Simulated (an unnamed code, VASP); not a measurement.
# Al26Si56O55 (amorphous Al2O3 against Si(100), 6.1 A) in two plane-wave programs, part 2 of 2

Wanted: the spread between two codes on one cell, functional and k mesh. Of the first pair: The structure shown is the start of the unnamed-code relaxation below; VASP solves that cell, so the two are compared at the walk's first step.

VASP 6.6.1 and the unnamed code.

So far. Step 3 (VASP: single point, PBE, start cell, pair 1): The run ends at a pressure of -1.48 GPa, with forces up to 1.1 eV/Å.

## Step 4: Differences

Known differences besides the potentials themselves: the cutoff is 420 eV in the unnamed code and 520 eV in VASP (PREC = Accurate, projectors in real space). Total energies have different zeros and are not compared.

Forces on 10 of the 137 atoms, those with the largest forces and the largest differences (eV/Å; atoms numbered as in POSCAR):

| atom | unnamed code x, y, z | VASP x, y, z |
| --- | --- | --- |
| Si10 | 0.829, 0.700, 0.093 | 0.827, 0.693, 0.094 |
| Si11 | -0.282, 0.424, -0.502 | -0.288, 0.351, -0.542 |
| Si22 | -0.317, 0.154, -0.258 | -0.312, 0.136, -0.168 |
| Si36 | 0.965, 0.025, -0.090 | 0.931, -0.015, -0.064 |
| Si40 | -0.563, -0.617, 0.300 | -0.557, -0.615, 0.298 |
| Si44 | 0.143, 0.345, 0.051 | 0.125, 0.346, 0.137 |
| Al67 | -0.422, 0.331, 0.798 | -0.412, 0.350, 0.798 |
| Al78 | -0.285, -0.055, 0.959 | -0.296, -0.059, 0.961 |
| O110 | -0.796, -0.365, 0.134 | -0.752, -0.345, 0.110 |
| O131 | 0.797, -0.541, 0.246 | 0.778, -0.528, 0.231 |

The forces differ by 18 meV/Å r.m.s., which is 6.5 % of the r.m.s. force of 0.275 eV/Å (both taken over all components).

## Step 5: unnamed code: relaxation, PBE

This run makes the geometry at which the two programs are then compared. The cell compared in this pair holds 2001.32 Å³, against 2028.32 Å³ for the pair before.

The structure compared here is the end of the unnamed-code relaxation.

This is the run of step 2 again, met here at its other cell.

## Step 6: VASP: single point, PBE, cell relaxed in part, pair 2

The same cell, functional, mesh and smearing now go to VASP, with its own data sets.

Input file INCAR:

```
SYSTEM = Al26Si56O55
PREC = Accurate
ENCUT = 600
EDIFF = 1E-06
NELM = 120
ISMEAR = -1
SIGMA = 0.025
LREAL = Auto
ALGO = Normal
GGA = PE
NBANDS = 411
LORBIT = 11
LWAVE = .FALSE.
LCHARG = .FALSE.
ISIF = 2
LASPH = .TRUE.
GGA_COMPAT = .FALSE.
EFERMI = MIDGAP
```

Input file POSCAR:

```
Al26Si56O55
1.0
   10.9000000000      0.0000000000      0.0000000000
    0.0000000000     10.9000000000      0.0000000000
    0.0000000000      0.0000000000     16.8447280000
Si Al O
56 26 55
Direct
    0.9831300000      0.9717800000      0.2945800000
    0.1198300000      0.0997200000      0.9594400000
    0.0136900000      0.2089800000      0.1417900000
    0.1213500000      0.3499700000      0.2195100000
    0.2180000000      0.0185400000      0.1455100000
    0.3776700000      0.1132000000      0.2121400000
    0.2494900000      0.2282000000      0.2962800000
    0.3333900000      0.2919200000      0.0322700000
    0.1179300000      0.0974400000      0.3680100000
    0.0355600000      0.2579300000      0.4457300000
    0.1121800000      0.4823700000      0.5851400000
    0.2489300000      0.9746200000      0.4479300000
    0.3555700000      0.1278400000      0.5177700000
    0.3538700000      0.3674100000      0.3758200000
    0.9942000000      0.4876400000      0.2933000000
    0.1122300000      0.5310300000      0.0473300000
    0.0092400000      0.7585400000      0.1250200000
    0.1284100000      0.8598100000      0.2200600000
    0.2569500000      0.4451500000      0.1287400000
    0.3622800000      0.6009700000      0.2054700000
    0.2445100000      0.7212200000      0.2982800000
    0.3449400000      0.9032100000      0.0558600000
    0.1074500000      0.6149900000      0.3859500000
    0.9858200000      0.7418100000      0.4774500000
    0.1274400000      0.8908200000      0.5508800000
    0.2369700000      0.4919000000      0.4663600000
    0.4178300000      0.5887400000      0.5144200000
    0.3843100000      0.8449300000      0.3728500000
    0.4956300000      0.9707800000      0.2828100000
    0.6505900000      0.1332200000      0.0395100000
[... 101 atom lines left out ...]
    0.6588700000      0.7879700000      0.7282400000
    0.0939100000      0.6005600000      0.7790200000
    0.9623500000      0.4818400000      0.5732100000
    0.2428800000      0.8525900000      0.6199100000
    0.9178800000      0.1926000000      0.7036900000
    0.7582600000      0.2802200000      0.8632300000
```

Input file KPOINTS:

```
Automatic mesh
0
Gamma
1 1 1
0 0 0
```

Potentials, in the order of the species: Si, Al and O (PBE family, release 64).

Started as:

```sh
> export OMP_NUM_THREADS=3
> mpirun -np 1 vasp_gam
```

Numbers of over 12 decimals in the logs are rounded to 6 here.

Output:

```text
[... set-up lines as in an earlier step ...]
 entering main loop
       N       E                     dE             d eps       ncg     rms          rms(c)
DAV:   1     0.509062872616E+04    0.50906E+04   -0.36192E+05   830   0.163E+03
DAV:   2    -0.419245988351E+03   -0.55099E+04   -0.52619E+04  1020   0.326E+02
DAV:   3    -0.990081393501E+03   -0.57084E+03   -0.56485E+03   972   0.107E+02
DAV:   4    -0.100354903659E+04   -0.13468E+02   -0.13390E+02   972   0.178E+01
[...]
DAV:  18    -0.903783644276E+03   -0.35619E-07   -0.73240E-05   972   0.171E-02    0.895E-03
DAV:  19    -0.903783645258E+03   -0.98203E-06   -0.13318E-05   884   0.731E-03    0.468E-03
DAV:  20    -0.903783645313E+03   -0.54828E-07   -0.23390E-06   708   0.307E-03
   1 F= -.90378365E+03 E0= -.90378365E+03  d E =-.360232E-07
```

Parts of OUTCAR (step 6):

```text
  Total      -11.0081790    -11.0425047     -1.5401246    -11.6784732      2.9892275      3.6167707
  in kB       -8.8127017     -8.8401814     -1.2329613     -9.3493120      2.3930543      2.8954400
  external PRESSURE =      -6.2952814 kB  Pullay stress =       0.0000000 kB

  FREE ENERGIE OF THE ION-ELECTRON SYSTEM (eV)
  ---------------------------------------------------
  free  energy   TOTEN  =      -903.7836453133 eV

  energy  without entropy=     -903.7836452772  energy(sigma->0) =     -903.78364530

[... 3 further parts left out ...]
[key lines of the parts left out:]
E-fermi :   6.1173
```

The run ends at a pressure of -0.63 GPa, with forces up to 0.090 eV/Å.

## Step 7: Differences

What differs besides the data sets and the points named for the pairs above, as far as they apply: the cutoff is 420 eV in the unnamed code and 600 eV in VASP (PREC = Accurate, projectors in real space). Total energies have different zeros and are not compared.

The two programs side by side:

| quantity | unnamed code | VASP | difference |
| --- | --- | --- | --- |
| pressure (GPa) | -0.47 | -0.63 | +0.16 |
| gap on the k mesh (eV) | 0.892 | 0.893 | -0.001 |

The largest component of a force difference here is 83 meV/Å. A gap on the mesh is an upper bound, since the band edges may lie between its points.

## Step 8: Outcome

| Property | Result |
| --- | --- |
| r.m.s. force difference (single point, PBE, start cell, pair 1) | 6.5 % of the r.m.s. force |
| r.m.s. force difference (single point, PBE, cell relaxed in part, pair 2) | 18 meV/Å |

**Reading.** The r.m.s. force difference is 6.5 % of the r.m.s. force (single point, PBE, start cell, pair 1), beyond the 3 % picked in this series as the mark of a large difference. What causes the difference of the single point, PBE, start cell, pair 1 pair stays open here. What causes the difference of the single point, PBE, cell relaxed in part, pair 2 pair stays open here. Such differences can come from data sets, numerical settings and the points named under the comparisons, not from the functional's error against experiment.

[Lines on the potential files, build, host, timing and source positions are cut from VASP's logs without a mark.]

[Logs are printed without paths, hosts, clocks, repeated set-up lines and the standing remarks that a program may print on its own settings, such as how far it seeks lower states.]

[Hosts, paths, dates, database ids (printed as entryN), source tags and the programs' standing remarks are cut or masked in the printed files.]

[VASP runs that did not converge can be left out without a line of their own.]
